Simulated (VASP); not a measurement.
Calculation: PBE GGA, VASP's PBE PAW potentials (set 64) (plane waves; VASP).

A VASP calculation is set up with these files.

### INCAR
```
ISMEAR  =  0   ! Gaussian
LMAXMIX  =  4
ICHARG  =  11
EDIFF  =  1E-6   ! SCF stop (eV)
LREAL  =  F   ! projection in real space or not
SYSTEM  =  Sn
GGA  =  PE   ! PBE
NELM  =  100
ALGO  =  Normal   ! blocked Davidson
LWAVE  =  F
PREC  =  Accurate
LASPH  =  T   ! aspherical one-centre terms
ENCUT  =  520   ! plane-wave cut-off (eV)
LCHARG  =  F
SIGMA  =  0.05   ! width (eV)
```

File POSCAR:
```
Sn
1
    0.0000000000     3.3268854953     3.3268854953
    3.3268854953     0.0000000000     3.3268854953
    3.3268854953     3.3268854953     0.0000000000
Sn
2
Direct
  0.0000000000   0.0000000000   0.0000000000
  0.2500000000   0.2500000000   0.2500000000
```

File KPOINTS:
```
k-points along high-symmetry lines
15
Line-mode
Reciprocal
  0.000000   0.000000   0.000000 ! GAMMA
  0.500000   0.000000   0.500000 ! X

  0.500000   0.000000   0.500000 ! X
  0.625000   0.250000   0.625000 ! U

  0.375000   0.375000   0.750000 ! K
  0.000000   0.000000   0.000000 ! GAMMA

  0.000000   0.000000   0.000000 ! GAMMA
  0.500000   0.500000   0.500000 ! L

  0.500000   0.500000   0.500000 ! L
  0.500000   0.250000   0.750000 ! W

  0.500000   0.250000   0.750000 ! W
  0.500000   0.000000   0.500000 ! X
```

POTCAR, in this order: Sn_d (PBE.64 set). Program: vasp_std. Read from the step before: CHGCAR.

Q: What will the output report for the number of irreducible k-points (NKPTS), largest plane-wave count, number of space-group operations, FFT grid (NGX, NGY, NGZ)?

A: 
```
Item                                          Result
--------------------------------------  ------------
number of irreducible k-points (NKPTS)            90
largest plane-wave count                        2012
number of space-group operations                  48
FFT grid (NGX, NGY, NGZ)                36 × 36 × 36
```

The compound is Sn in the diamond structure, grey tin, stable below 13 °C. It was relaxed first, which changed the volume by +8 %.
